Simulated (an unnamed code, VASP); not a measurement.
# HfH3Cl: VASP beside the unnamed code

INCAR

```
SYSTEM = HfH3Cl
PREC = Accurate
ENCUT = 600
EDIFF = 1E-6
ISMEAR = 0
SIGMA = 0.15
LREAL = .FALSE.
LASPH = .TRUE.
NELM = 80
ALGO = Normal
ISIF = 3
LWAVE = .FALSE.
LCHARG = .FALSE.
GGA = PE
IBRION = 2
NSW = 36
EDIFFG = -0.08
```

The input KPOINTS:

```
Automatic mesh
0
G
  4 4 1
  0 0 0
```

The input POSCAR:

```
HfH3Cl
1.0
    3.6500000000      0.0000000000      0.0000000000
   -1.8250000000      3.1609927200      0.0000000000
    0.0000000000      0.0000000000     11.0000000000
Hf H Cl
2 6 2
Direct
    0.3333333300      0.6666666700      0.1230000000
    0.6666666700      0.3333333300      0.8770000000
    0.3333333300      0.6666666700      0.9450000000
    0.3333333300      0.6666666700      0.7800000000
    0.0000000000      0.0000000000      0.8250000000
    0.6666666700      0.3333333300      0.0550000000
    0.6666666700      0.3333333300      0.2200000000
    0.0000000000      0.0000000000      0.1750000000
    0.3333333300      0.6666666700      0.3500000000
    0.6666666700      0.3333333300      0.6500000000
```

Input for the unnamed code:

```yaml
crystal:
  lattice:
    - [3.65, 0.0, 0.0]
    - [-1.825, 3.16099272, 0.0]
    - [0.0, 0.0, 11.0]
  atoms:
    - { symbol: Hf, position: [0.33333333, 0.66666667, 0.123] }
    - { symbol: Hf, position: [0.66666667, 0.33333333, 0.877] }
    - { symbol: H, position: [0.33333333, 0.66666667, 0.945] }
    - { symbol: H, position: [0.33333333, 0.66666667, 0.78] }
    - { symbol: H, position: [0.0, 0.0, 0.825] }
    - { symbol: H, position: [0.66666667, 0.33333333, 0.055] }
    - { symbol: H, position: [0.66666667, 0.33333333, 0.22] }
    - { symbol: H, position: [0.0, 0.0, 0.175] }
    - { symbol: Cl, position: [0.33333333, 0.66666667, 0.35] }
    - { symbol: Cl, position: [0.66666667, 0.33333333, 0.65] }
basis:
  ecutwfc: 420
kpoints:
  mp_grid: { grid: [4, 4, 1] }
hamiltonian:
  xc: pbe
scf:
  occupations: { method: gaussian, width: 0.15 }
  lower_state_search: "off"
output:
  forces: true
  stress: true
  eigenvalues: true
relax:
  adjacent_minimum: "off"
  f_tol: 0.08
  max_steps: 16
  cell: { stress_tol: 0.8 }
```

Alike in both runs: task relaxation of cell and atoms; functional PBE; k mesh 4 × 4 × 1; occupations gaussian, width 0.15 eV; no spin polarisation.

|  | VASP | unnamed code |
| --- | --- | --- |
| version | VASP 6.6.1 | unnamed code |
| potentials or method | VASP PAW PBE potentials, release 64 (Hf_pv, H, Cl) | scalar-relativistic, plane waves, PAW |
| plane-wave cutoff (eV) | 600 | 420 |
| valence electrons in the cell | 40 | 72 |

```tsv
	VASP	unnamed code	unnamed code less VASP
gap on the k mesh at the Fermi level, each at its own relaxed structure (eV)	none	none	-
relaxed volume (Å³/atom)	11.28	11.48	+0.200
relaxed cell length with the largest relative difference (Å)	10.947	11.072	+0.1242
energy change over the relaxation (meV/atom)	-215	-208	+6.5
```

A gap of «none» marks a metal or a gap that the smearing closes. The two sets of potentials don't hold the same shells in valence.

Caveats: the k mesh is coarse (spacing up to 0.57 Å⁻¹), so the values aren't converged; this functional lacks dispersion, which binds the layers, so the pressure and a relaxed spacing across them are unreliable. Spin-orbit coupling is left out, which matters for the levels of Hf.

Cost of the runs:

- unnamed code: 8.1 s of wall time on 1 thread of an Intel Xeon 6975P-C (Granite Rapids), started by `dft run input.yaml --threads 1 --pin off --max-ram 2560MiB --backend cpu --events-out ev --progress --plain --runs-dir out`.

Each run was timed once on a host shared with other jobs, which can slow it. The unnamed code's time covers its whole relaxation, of 6 steps. The unnamed code was a development build.
